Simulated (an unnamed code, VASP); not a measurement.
# WS2 (armchair WS2 ribbon N=9 bare edges): VASP beside the unnamed code, part 2 of 3

Aim: how closely do two programs agree when they are given the same cell, functional and k mesh? Of the first pair: The structure shown is the start of the unnamed-code relaxation below; VASP solves that cell, so the two are compared at the walk's first step.

VASP 6.6.1 and the unnamed code.

So far: The starting structure; the unnamed code: relaxation, PBE.

### Step 3. VASP: single point, PBE, start cell, pair 1

Level of this step: PBE, zero-moment start; plane waves and PAW (W, S) (VASP).

The same cell, functional, mesh and smearing now go to VASP, with its own data sets.

Lines of VASP's logs that name or quote its potential files are left out.

Contents of INCAR:

```
SYSTEM = WS2
PREC = Accurate
ENCUT = 520
EDIFF = 1E-06
NELM = 200
ISMEAR = -1
SIGMA = 0.05
LREAL = .FALSE.
ALGO = Normal
GGA = PE
NBANDS = 100
ISPIN = 2
MAGMOM = -0 0 -0 0 -0 0 -0 -0 0 0 0 -0 -0 0 0 -0 -0 0 0 -0 -0 0 0 0 0 -0 -0
LASPH = .TRUE.
LMAXMIX = 4
LORBIT = 11
LWAVE = .FALSE.
LCHARG = .FALSE.
ISIF = 2
GGA_COMPAT = .FALSE.
KPAR = 4
```

Contents of POSCAR:

```
WS2
1.0
   19.7200000000      0.0000000000      0.0000000000
    0.0000000000     10.1400000000      0.0000000000
    0.0000000000      0.0000000000      5.5079220000
W S
9 18
Direct
    0.1774847870      0.5000000000      0.0000000000
    0.3387423935      0.5000000000      0.0000000000
    0.5000000000      0.5000000000      0.0000000000
    0.6612576065      0.5000000000      0.0000000000
    0.8225152130      0.5000000000      0.0000000000
    0.2581135903      0.5000000000      0.5000000000
    0.4193711968      0.5000000000      0.5000000000
    0.5806288032      0.5000000000      0.5000000000
    0.7418864097      0.5000000000      0.5000000000
    0.1774847870      0.6548323471      0.3333333333
    0.1774847870      0.3451676529      0.3333333333
    0.3387423935      0.6548323471      0.3333333333
    0.3387423935      0.3451676529      0.3333333333
    0.5000000000      0.6548323471      0.3333333333
    0.5000000000      0.3451676529      0.3333333333
    0.6612576065      0.6548323471      0.3333333333
    0.6612576065      0.3451676529      0.3333333333
    0.8225152130      0.6548323471      0.3333333333
    0.8225152130      0.3451676529      0.3333333333
    0.2581135903      0.6548323471      0.8333333333
    0.2581135903      0.3451676529      0.8333333333
    0.4193711968      0.6548323471      0.8333333333
    0.4193711968      0.3451676529      0.8333333333
    0.5806288032      0.6548323471      0.8333333333
    0.5806288032      0.3451676529      0.8333333333
    0.7418864097      0.6548323471      0.8333333333
    0.7418864097      0.3451676529      0.8333333333
```

Contents of KPOINTS:

```
Automatic mesh
0
Gamma
1 1 15
0 0 0
```

The projector-augmented-wave data sets are W and S (PBE family, release 64).

Launch:

```console
mpirun -np 4 vasp_std
```

Numbers of over 12 decimals in the logs are rounded to 6 here.

Log:

```text
[banner, memory and clock lines left out]
running    4 mpi-ranks, on    1 nodes
 distrk:  each k-point on    1 cores,    4 groups
 distr:  one band on    1 cores,    1 groups

 POSCAR found type information on POSCAR W S
 POSCAR found :  2 types and      27 ions
|                                                                             |
|               ----> ADVICE to this user running VASP <----                  |
|                                                                             |
|     You have a (more or less) 'large supercell' and for larger cells it     |
|     might be more efficient to use real-space projection operators.         |
|     Therefore, try LREAL= Auto in the INCAR file.                           |
|     Mind: For very accurate calculation, you might also keep the            |
|     reciprocal projection scheme (i.e. LREAL=.FALSE.).                      |
|                                                                             |

 LDA part: xc-table for (Slater+PW92), standard interpolation
 POSCAR, INCAR and KPOINTS ok, starting setup
 FFT: planning ... GRIDC
 FFT: planning ... GRID_SOFT
 FFT: planning ... GRID
 WAVECAR not read
 entering main loop
       N       E                     dE             d eps       ncg     rms          rms(c)
DAV:   1     0.113906262175E+04    0.11391E+04   -0.61569E+04  3200   0.130E+03
DAV:   2    -0.581662540553E+02   -0.11972E+04   -0.11564E+04  4620   0.259E+02
DAV:   3    -0.214924552927E+03   -0.15676E+03   -0.15505E+03  3720   0.101E+02
DAV:   4    -0.221260630203E+03   -0.63361E+01   -0.62974E+01  4456   0.213E+01
DAV:   5    -0.221463179793E+03   -0.20255E+00   -0.20205E+00  4784   0.370E+00    0.778E+01
DAV:   6    -0.207882689931E+03    0.13580E+02   -0.91732E+01  4504   0.212E+01    0.382E+01
DAV:   7    -0.214530845764E+03   -0.66482E+01   -0.98336E+01  4968   0.308E+01    0.244E+01
DAV:   8    -0.204376069618E+03    0.10155E+02   -0.27098E+01  4656   0.141E+01    0.101E+01
DAV:   9    -0.203874430527E+03    0.50164E+00   -0.36712E+00  4352   0.554E+00    0.349E+00
DAV:  10    -0.203825633867E+03    0.48797E-01   -0.52260E-01  4568   0.189E+00    0.245E+00
DAV:  11    -0.203820904654E+03    0.47292E-02   -0.35814E-02  4352   0.566E-01    0.213E+00
DAV:  12    -0.203815534809E+03    0.53698E-02   -0.15647E-02  3936   0.361E-01    0.136E+00
DAV:  13    -0.203807022938E+03    0.85119E-02   -0.51652E-02  4704   0.579E-01    0.406E-01
DAV:  14    -0.203807282679E+03   -0.25974E-03   -0.42891E-03  3952   0.217E-01    0.250E-01
[...]
DAV:  21    -0.203809163194E+03   -0.31354E-04   -0.93267E-06  4464   0.798E-03    0.158E-02
DAV:  22    -0.203809176270E+03   -0.13075E-04   -0.91116E-07  2520   0.296E-03    0.108E-02
DAV:  23    -0.203809192054E+03   -0.15785E-04   -0.33392E-06  3152   0.432E-03    0.629E-03
DAV:  24    -0.203809202398E+03   -0.10344E-04   -0.10124E-06  2544   0.263E-03    0.404E-03
DAV:  25    -0.203809206707E+03   -0.43086E-05   -0.50288E-07  2320   0.169E-03    0.298E-03
DAV:  26    -0.203809211140E+03   -0.44332E-05   -0.43458E-07  2400   0.140E-03    0.243E-03
DAV:  27    -0.203809212689E+03   -0.15489E-05   -0.19493E-07  2304   0.795E-04    0.172E-03
DAV:  28    -0.203809213494E+03   -0.80551E-06   -0.13324E-07  2280   0.600E-04
   1 F= -.20380921E+03 E0= -.20379349E+03  d E =-.314370E-01  mag=     0.0000
```

OUTCAR, selected parts (step 3):

```text
ion  position               nearest neighbor table
   1  0.177  0.500  0.000-  20 2.42  21 2.42  10 2.42  11 2.42   2 3.18   6 3.18   6 3.18
   2  0.339  0.500  0.000-  20 2.42  21 2.42  22 2.42  23 2.42  12 2.42  13 2.42   1 3.18   3 3.18
                             6 3.18   6 3.18   7 3.18   7 3.18
   3  0.500  0.500  0.000-  22 2.42  23 2.42  24 2.42  25 2.42  14 2.42  15 2.42   2 3.18   4 3.18
                             7 3.18   8 3.18   7 3.18   8 3.18
   4  0.661  0.500  0.000-  26 2.42  27 2.42  24 2.42  25 2.42  16 2.42  17 2.42   3 3.18   5 3.18
                             9 3.18   9 3.18   8 3.18   8 3.18
   5  0.823  0.500  0.000-  26 2.42  27 2.42  18 2.42  19 2.42   4 3.18   9 3.18   9 3.18
   6  0.258  0.500  0.500-  12 2.42  13 2.42  10 2.42  11 2.42  20 2.42  21 2.42   7 3.18   2 3.18
                             2 3.18   1 3.18   1 3.18
   7  0.419  0.500  0.500-  14 2.42  15 2.42  12 2.42  13 2.42  22 2.42  23 2.42   8 3.18   6 3.18
                             3 3.18   3 3.18   2 3.18   2 3.18
   8  0.581  0.500  0.500-  14 2.42  15 2.42  16 2.42  17 2.42  24 2.42  25 2.42   7 3.18   9 3.18
                             3 3.18   3 3.18   4 3.18   4 3.18
   9  0.742  0.500  0.500-  16 2.42  17 2.42  18 2.42  19 2.42  26 2.42  27 2.42   8 3.18   4 3.18
                             4 3.18   5 3.18   5 3.18
  10  0.177  0.655  0.333-   6 2.42   1 2.42
  11  0.177  0.345  0.333-   6 2.42   1 2.42
  12  0.339  0.655  0.333-   6 2.42   7 2.42   2 2.42
  13  0.339  0.345  0.333-   6 2.42   7 2.42   2 2.42
  14  0.500  0.655  0.333-   7 2.42   8 2.42   3 2.42
  15  0.500  0.345  0.333-   7 2.42   8 2.42   3 2.42
  16  0.661  0.655  0.333-   9 2.42   8 2.42   4 2.42
  17  0.661  0.345  0.333-   9 2.42   8 2.42   4 2.42
  18  0.823  0.655  0.333-   9 2.42   5 2.42
  19  0.823  0.345  0.333-   9 2.42   5 2.42
  20  0.258  0.655  0.833-   2 2.42   1 2.42   6 2.42
  21  0.258  0.345  0.833-   2 2.42   1 2.42   6 2.42
  22  0.419  0.655  0.833-   3 2.42   2 2.42   7 2.42
  23  0.419  0.345  0.833-   3 2.42   2 2.42   7 2.42
  24  0.581  0.655  0.833-   3 2.42   4 2.42   8 2.42
  25  0.581  0.345  0.833-   3 2.42   4 2.42   8 2.42
  26  0.742  0.655  0.833-   4 2.42   5 2.42   9 2.42
  27  0.742  0.345  0.833-   4 2.42   5 2.42   9 2.42

  LATTYP: Found a simple orthorhombic cell.
 ALAT       =     5.5079220000
 B/A-ratio  =     1.8409846763
 C/A-ratio  =     3.5802976150

 Subroutine GETGRP returns: Found  4 space group operations
 (whereof  4 operations were pure point group operations)

The static configuration has the point symmetry C_2v.

 Found      8 irreducible k-points:

   k-points           NKPTS =      8   k-points in BZ     NKDIM =      8   number of bands    NBANDS=    100

   dimension x,y,z NGX =   150 NGY =   80 NGZ =   42
   dimension x,y,z NGXF=   300 NGYF=  160 NGZF=   84

   ENCUT  =  520.0 eV  38.22 Ry    6.18 a.u.  36.67 18.85 10.24*2*pi/ulx,y,z

   NELECT =     162.0000    total number of electrons

 k-points in reciprocal lattice and weights: Automatic mesh
   0.00000000  0.00000000  0.00000000       0.067
   0.00000000  0.00000000  0.06666667       0.133
   0.00000000  0.00000000  0.13333333       0.133
   0.00000000  0.00000000  0.20000000       0.133
   0.00000000  0.00000000  0.26666667       0.133
   0.00000000  0.00000000  0.33333333       0.133
   0.00000000  0.00000000  0.40000000       0.133
   0.00000000  0.00000000  0.46666667       0.133

 average (electrostatic) potential at core
       1 -46.6565       2 -46.4877       3 -46.4023       4 -46.4877       5 -46.6565
       6 -46.2823       7 -46.3541       8 -46.3541       9 -46.2823      10 -91.3017
      11 -91.3017      12 -92.0444      13 -92.0444      14 -92.0961      15 -92.0961
      16 -92.0444      17 -92.0444      18 -91.3017      19 -91.3017      20 -92.1949
      21 -92.1949      22 -92.1292      23 -92.1292      24 -92.1292      25 -92.1292
      26 -92.1949      27 -92.1949

 E-fermi :  -0.0895

 spin component 1
 k-point     1 :       0.0000    0.0000    0.0000
  band No.  band energies     occupation
    ...
     77      -0.8410      1.00000
     78      -0.7187      1.00000
     79      -0.7011      1.00000
     80      -0.2715      0.97444
     81      -0.1790      0.85697
     82       0.0504      0.05746
     83       0.0861      0.02902
     84       0.4011      0.00005
     85       0.4038      0.00005
     86       0.7408      0.00000
    ...

 k-point     2 :       0.0000    0.0000    0.0667
  band No.  band energies     occupation
    ...
     77      -0.8441      1.00000
     78      -0.7174      1.00000
     79      -0.6960      0.99999
     80      -0.2668      0.97200
     81      -0.1870      0.87560
     82       0.0322      0.08062
     83       0.0698      0.03973
     84       0.3912      0.00007
     85       0.3922      0.00007
     86       0.7826      0.00000
    ...

 k-point     3 :       0.0000    0.0000    0.1333
  band No.  band energies     occupation
    ...
[...]
83       0.1581      0.00703
     84       0.3370      0.00020
     85       0.3395      0.00019
     86       0.9352      0.00000
    ...

 k-point     5 :       0.0000    0.0000    0.2667
  band No.  band energies     occupation
    ...
     77      -1.0174      1.00000
     78      -0.7010      1.00000
     79      -0.6711      0.99999
     80      -0.4554      0.99934
     81      -0.4401      0.99910
     82       0.1914      0.00362
     83       0.2542      0.00103
     84       0.3213      0.00027
     85       0.3249      0.00025
     86       0.9604      0.00000
    ...

 k-point     6 :       0.0000    0.0000    0.3333
  band No.  band energies     occupation
    ...
     77      -1.1323      1.00000
     78      -0.6990      0.99999
     79      -0.6831      0.99999
     80      -0.5178      0.99981
     81      -0.5029      0.99974
     82       0.2740      0.00070
     83       0.3155      0.00030
     84       0.3314      0.00022
     85       0.3454      0.00017
     86       0.9424      0.00000
    ...

 spin component 2
 k-point     1 :       0.0000    0.0000    0.0000
  band No.  band energies     occupation
    ...
     77      -0.8410      1.00000
     78      -0.7187      1.00000
     79      -0.7011      1.00000
     80      -0.2715      0.97444
     81      -0.1790      0.85694
     82       0.0504      0.05745
     83       0.0861      0.02901
     84       0.4011      0.00005
     85       0.4038      0.00005
     86       0.7408      0.00000
    ...

  Total       -3.9301505     -5.2557593    -14.9272867      0.0000000      0.0000000      0.0000000
  in kB       -5.7172491     -7.6456322    -21.7149488      0.0000000      0.0000000      0.0000000
  external PRESSURE =     -11.6926101 kB  Pullay stress =       0.0000000 kB

  energy-cutoff  :      520.00
  volume of cell :     1101.37
      direct lattice vectors                 reciprocal lattice vectors
    19.720000000  0.000000000  0.000000000     0.050709939  0.000000000  0.000000000
     0.000000000 10.140000000  0.000000000     0.000000000  0.098619329  0.000000000
     0.000000000  0.000000000  5.507922000     0.000000000  0.000000000  0.181556674

 POSITION                                       TOTAL-FORCE (eV/Angst)
 -----------------------------------------------------------------------------------
      3.50000      5.07000      0.00000         2.451663      0.000000      2.000675
      6.68000      5.07000      0.00000         0.134399      0.000000     -0.152040
      9.86000      5.07000      0.00000         0.000000      0.000000      0.092839
     13.04000      5.07000      0.00000        -0.134399      0.000000     -0.152040
     16.22000      5.07000      0.00000        -2.451663      0.000000      2.000675
      5.09000      5.07000      2.75396        -0.411063      0.000000      0.621638
      8.27000      5.07000      2.75396         0.047296      0.000000     -0.116967
     11.45000      5.07000      2.75396        -0.047296      0.000000     -0.116967
     14.63000      5.07000      2.75396         0.411063      0.000000      0.621638
      3.50000      6.64000      1.83597        -0.553129     -0.697313     -1.074607
      3.50000      3.50000      1.83597        -0.553129      0.697313     -1.074607
      6.68000      6.64000      1.83597         0.049322      0.014077     -0.008907
      6.68000      3.50000      1.83597         0.049322     -0.014077     -0.008907
      9.86000      6.64000      1.83597         0.000000      0.027583      0.008722
      9.86000      3.50000      1.83597         0.000000     -0.027583      0.008722
     13.04000      6.64000      1.83597        -0.049322      0.014077     -0.008907
     13.04000      3.50000      1.83597        -0.049322     -0.014077     -0.008907
     16.22000      6.64000      1.83597         0.553129     -0.697313     -1.074607
     16.22000      3.50000      1.83597         0.553129      0.697313     -1.074607
      5.09000      6.64000      4.58993        -0.568205     -0.204569     -0.159592
      5.09000      3.50000      4.58993        -0.568205      0.204569     -0.159592
      8.27000      6.64000      4.58993        -0.045084      0.026406      0.038881
      8.27000      3.50000      4.58993        -0.045084     -0.026406      0.038881
     11.45000      6.64000      4.58993         0.045084      0.026406      0.038881
     11.45000      3.50000      4.58993         0.045084     -0.026406      0.038881
     14.63000      6.64000      4.58993         0.568205     -0.204569     -0.159592
     14.63000      3.50000      4.58993         0.568205      0.204569     -0.159592
 -----------------------------------------------------------------------------------
    total drift:                                0.000000     -0.000000      0.001299

  FREE ENERGIE OF THE ION-ELECTRON SYSTEM (eV)
  ---------------------------------------------------
  free  energy   TOTEN  =      -203.8092134942 eV

  energy  without entropy=     -203.7777764559  energy(sigma->0) =     -203.79349498

 total charge
# of ion       s       p       d       tot
------------------------------------------
    1        0.524   0.438   4.037   5.000
    2        0.560   0.699   4.212   5.471
    3        0.560   0.703   4.226   5.490
    4        0.560   0.699   4.212   5.471
    5        0.524   0.438   4.037   5.000
    6        0.566   0.691   4.181   5.439
    7        0.561   0.703   4.228   5.492
    8        0.561   0.703   4.228   5.492
    9        0.566   0.691   4.181   5.439
   10        1.356   2.321   0.000   3.677
   11        1.356   2.321   0.000   3.677
   12        1.361   2.355   0.000   3.716
   13        1.361   2.355   0.000   3.716
   14        1.359   2.358   0.000   3.716
   15        1.359   2.358   0.000   3.716
   16        1.361   2.355   0.000   3.716
   17        1.361   2.355   0.000   3.716
   18        1.356   2.321   0.000   3.677
   19        1.356   2.321   0.000   3.677
   20        1.360   2.340   0.000   3.700
   21        1.360   2.340   0.000   3.700
   22        1.359   2.357   0.000   3.716
   23        1.359   2.357   0.000   3.716
   24        1.359   2.357   0.000   3.716
   25        1.359   2.357   0.000   3.716
   26        1.360   2.340   0.000   3.700
   27        1.360   2.340   0.000   3.700
--------------------------------------------------
tot         29.443  47.976  37.542 114.961

 magnetization (x)
# of ion       s       p       d       tot
------------------------------------------
    1        0.000   0.000   0.000   0.000
    2       -0.000  -0.000  -0.000  -0.000
    3       -0.000  -0.000   0.000  -0.000
    4       -0.000  -0.000  -0.000  -0.000
    5        0.000   0.000   0.000   0.000
    6       -0.000  -0.000  -0.000  -0.000
    7       -0.000  -0.000  -0.000  -0.000
    8       -0.000  -0.000  -0.000  -0.000
    9       -0.000  -0.000  -0.000  -0.000
   10       -0.000  -0.000   0.000  -0.000
   11       -0.000  -0.000   0.000  -0.000
   12       -0.000  -0.000   0.000  -0.000
   13       -0.000  -0.000   0.000  -0.000
   14        0.000   0.000   0.000   0.000
   15        0.000   0.000   0.000   0.000
   16       -0.000  -0.000   0.000  -0.000
   17       -0.000  -0.000   0.000  -0.000
   18       -0.000  -0.000   0.000  -0.000
   19       -0.000  -0.000   0.000  -0.000
   20       -0.000  -0.000   0.000  -0.000
   21       -0.000  -0.000   0.000  -0.000
   22        0.000  -0.000   0.000  -0.000
   23        0.000  -0.000   0.000  -0.000
   24        0.000  -0.000   0.000  -0.000
   25        0.000  -0.000   0.000  -0.000
   26       -0.000  -0.000   0.000  -0.000
   27       -0.000  -0.000   0.000  -0.000
--------------------------------------------------
tot          0.000  -0.000   0.000   0.000

[... 4 further parts left out ...]
```

This run allows spin, but its moments start at zero, where symmetry between the spins tends to hold them, although W can carry a moment. The data set W keeps the semicore shell frozen, which is cheaper and a little less accurate.

### Step 4. Comparison

Known differences besides the potentials themselves: the data sets hold 234 valence electrons in the unnamed code (on its default PAW (the set named soft_2) files) and 162 in VASP; the cutoff is 420 eV in the unnamed code and 520 eV in VASP. Total energies have different zeros and are not compared.

Forces on 8 of the 27 atoms, those with the largest forces and the largest differences (eV/Å; atoms numbered as in POSCAR):

| atom | unnamed code x, y, z | VASP x, y, z |
| --- | --- | --- |
| W1 | 2.387, 0.000, 1.986 | 2.452, 0.000, 2.001 |
| W5 | -2.387, 0.000, 1.986 | -2.452, 0.000, 2.001 |
| W6 | -0.445, 0.000, 0.614 | -0.411, 0.000, 0.622 |
| S10 | -0.579, -0.646, -1.058 | -0.553, -0.697, -1.075 |
| S11 | -0.579, 0.646, -1.058 | -0.553, 0.697, -1.075 |
| S18 | 0.579, -0.646, -1.058 | 0.553, -0.697, -1.075 |
| S19 | 0.579, 0.646, -1.058 | 0.553, 0.697, -1.075 |
| S21 | -0.564, 0.139, -0.166 | -0.568, 0.205, -0.160 |

The forces differ by 32 meV/Å r.m.s., which is 5.1 % of the r.m.s. force of 0.615 eV/Å (both taken over all components). Moments aren't recorded for both runs of this pair, so they may hold unlike magnetic states.

### Step 5. The unnamed code: relaxation, PBE

This run makes the geometry at which the two programs are then compared. The cell compared in this pair holds 1096.25 Å³, against 1101.37 Å³ for the pair before.

The structure compared here is the end of the unnamed-code relaxation.

This is the run of step 2 again, met here at its other cell.

(Part 2 of 3 ends here.)

[Lines on the potential files, build, host, timing and source positions are cut from VASP's logs without a mark.]

[Logs are printed without paths, hosts, clocks, repeated set-up lines and the standing remarks that a program may print on its own settings, such as how far it seeks lower states.]

[Hosts, paths, dates, database ids (printed as entryN), source tags and the programs' standing remarks are cut or masked in the printed files.]

[VASP runs that did not converge can be left out without a line of their own.]
